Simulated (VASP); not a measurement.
OSZICAR of a VASP run on Al35N35:

File OSZICAR:
```
       N       E                     dE             d eps       ncg     rms          rms(c)
DAV:   1    -0.578525818909E+03   -0.57853E+03   -0.17452E+01   828   0.848E+00    0.478E+01
DAV:   2    -0.578661450971E+03   -0.13563E+00   -0.52147E-01   828   0.179E+00    0.338E+01
DAV:   3    -0.578643378851E+03    0.18072E-01   -0.22981E-02   864   0.379E-01    0.217E+01
DAV:   4    -0.578635653686E+03    0.77252E-02   -0.49525E-03   810   0.165E-01    0.129E+01
DAV:   5    -0.578633113746E+03    0.25399E-02   -0.90300E-04   837   0.690E-02    0.754E+00
DAV:   6    -0.578632230525E+03    0.88322E-03   -0.30404E-04   819   0.427E-02    0.437E+00
DAV:   7    -0.578631942377E+03    0.28815E-03   -0.96307E-05   819   0.268E-02    0.252E+00
DAV:   8    -0.578631848965E+03    0.93413E-04   -0.38549E-05   720   0.187E-02    0.145E+00
DAV:   9    -0.578631821560E+03    0.27405E-04   -0.18228E-05   522   0.132E-02    0.839E-01
DAV:  10    -0.578631814980E+03    0.65799E-05   -0.80695E-06   450   0.827E-03
   1 F= -.57863181E+03 E0= -.57863181E+03  d E =-.414884E-12  mag=     1.0000
```

Question: Which electronic solver shows in the log?

Answer: It is blocked Davidson (ALGO = Normal, or the opening steps of other solvers). The INCAR had ALGO = Normal.

Question: How was spin treated?

Answer: Collinear spin (ISPIN = 2): the summary line carries one mag value, 1.00 μB in the cell.

Question: Can the final energy be trusted as converged?

Answer: The calculation finished and met its thresholds. It stopped with EDIFF = 1E-5, NELM = 50 (HSE06 screened hybrid, plane waves, VASP's PBE PAW potentials (set 64)).  The cell is charged, with a uniform compensating background. The supercell is sampled at Γ alone, which is coarse: total energies, pressure and levels can be off, energies of defects by several tenths of an eV.

The cell is a supercell with a defect, built from AlN (wurtzite): vac_Al-vac_N, charge -3. The cell's shape comes from a PBE relaxation. The total moment is imposed (NUPDOWN), so this need not be the lowest spin state.
